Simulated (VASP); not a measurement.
Here is the system:

```yaml
crystal:
  lattice:
    - [1.90453, 1.09958, 6.12784]
    - [-1.90453, 1.09958, 6.12784]
    - [0.00000, -2.19916, 6.12784]
  atoms:
    - { symbol: Ca, position: [0.00000, 0.00000, 0.00000] }
    - { symbol: Mn, position: [0.50000, 0.50000, 0.50000] }
    - { symbol: S, position: [0.24148, 0.24148, 0.24148] }
    - { symbol: S, position: [0.75852, 0.75852, 0.75852] }
```

Method: PBEsol GGA, VASP's PBE PAW potentials (set 64) (plane waves; VASP 6.6.1). Settings: 400 eV cut-off, 11×11×11 Γ-centred mesh, tetrahedra with Blöchl corrections, potentials Ca_sv Mn_pv S.

The run has a spin-polarised start. Other spin orders were not tried in this run.

**Question.** Tabulate the total density of states (states/eV per cell) against energy (eV; zero at the valence-band maximum or, without a gap, the Fermi level).

**Answer.** 
(E (eV), DOS (states/eV)): (-9.99, 0.00); (-9.66, 0.00); (-9.33, 0.00); (-9.00, 0.00); (-8.56, 0.00); (-8.23, 0.00); (-7.90, 0.00); (-7.57, 0.00); (-7.24, 0.00); (-6.91, 0.00); (-6.58, 0.00); (-6.25, 0.00); (-5.81, 0.34); (-5.48, 1.19); (-5.15, 1.93); (-4.82, 4.54); (-4.49, 3.65); (-4.16, 4.00); (-3.83, 2.98); (-3.50, 3.25); (-3.06, 4.06); (-2.73, 4.81); (-2.40, 5.21); (-2.07, 4.49); (-1.74, 1.52); (-1.41, 0.20); (-1.08, 0.38); (-0.75, 2.20); (-0.31, 0.82); (0.02, 0.03); (0.35, 0.33); (0.68, 0.76); (1.01, 1.94); (1.34, 1.48); (1.67, 7.25); (2.00, 2.16); (2.44, 4.70); (2.77, 2.04); (3.10, 2.19); (3.42, 3.08)
Within 2 eV below the Fermi level the largest weight inside VASP's projection spheres is Mn d, then S p.

The structure comes from a computed database's CaMnS2 entry (R-3m); how it stands against other phases isn't given here. It was relaxed first.
